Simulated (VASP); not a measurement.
Computed with PBE GGA, VASP's PBE PAW potentials (set 64) (plane waves; VASP).

The input files of a VASP run:

POSCAR:
```
W2C
1.0
  3.1016720000   0.0000000000   0.0000000000
 -1.5508360000   2.6861260000   0.0000000000
  0.0000000000   0.0000000000   4.7266180000
W C
2 1
direct
  0.3333330000   0.6666670000   0.7463300000
  0.6666670000   0.3333330000   0.2536700000
  0.0000000000   0.0000000000   0.0000000000
```

**INCAR**
```
SYSTEM = W2C
PREC = Accurate
ENCUT = 400
EDIFF = 1E-8
NELM = 100
ALGO = Normal
LREAL = .FALSE.
LASPH = .TRUE.
ISMEAR = 0
SIGMA = 0.1
GGA = PE
LMAXMIX = 6
LWAVE = .FALSE.
LCHARG = .FALSE.
ISIF = 2
LEPSILON = .FALSE.
IBRION = 8
NSW = 1
```

File KPOINTS:
```
Automatic mesh
0
Gamma
10 10 6
0 0 0
```

POTCAR, in this order: W_sv C (PBE.64 set). Program: vasp_std.

The run wrote:

File OUTCAR:
```


   1 f  =   17.602129 THz   110.597439 2PiTHz  587.143828 cm-1    72.796524 meV

   2 f  =   17.271176 THz   108.517998 2PiTHz  576.104415 cm-1    71.427812 meV

   3 f  =   17.271171 THz   108.517968 2PiTHz  576.104255 cm-1    71.427792 meV

   4 f  =    5.653436 THz    35.521587 2PiTHz  188.578332 cm-1    23.380723 meV

   5 f  =    2.410673 THz    15.146703 2PiTHz   80.411385 cm-1     9.969737 meV

   6 f  =    2.410672 THz    15.146699 2PiTHz   80.411363 cm-1     9.969734 meV

   7 f/i=    0.001834 THz     0.011526 2PiTHz    0.061191 cm-1     0.007587 meV

   8 f/i=    0.003662 THz     0.023012 2PiTHz    0.122166 cm-1     0.015147 meV

   9 f/i=    0.003662 THz     0.023012 2PiTHz    0.122166 cm-1     0.015147 meV

 ELASTIC MODULI CONTR FROM IONIC RELAXATION (kBar)
 Direction    XX          YY          ZZ          XY          YZ          ZX
 --------------------------------------------------------------------------------
 XX        -376.6507   -147.2373   -192.7311      0.0000   -137.4930      0.0000
 YY        -147.2373   -376.6503   -192.7310      0.0000    137.4929      0.0000
 ZZ        -192.7311   -192.7310   -141.8061      0.0000      0.0000      0.0000
 XY           0.0000      0.0000      0.0000   -114.7066      0.0000   -233.7850
 YZ        -137.4930    137.4929      0.0000      0.0000   -164.8057      0.0000
 ZX           0.0000      0.0000      0.0000   -233.7850      0.0000   -476.4800
 --------------------------------------------------------------------------------
```
(Selected blocks of OUTCAR.)

At this cut-off the stress carries a Pulay error, which pulls relaxed volumes low.

The structure comes from a computed database's W2C entry; how it stands against other phases isn't given here. The cell was not relaxed at this level. The run is one of a series of settings (EDIFF = 1E-8, IBRION = 8, LEPSILON = .FALSE., NSW = 1 against the base run), some of them coarse on purpose.
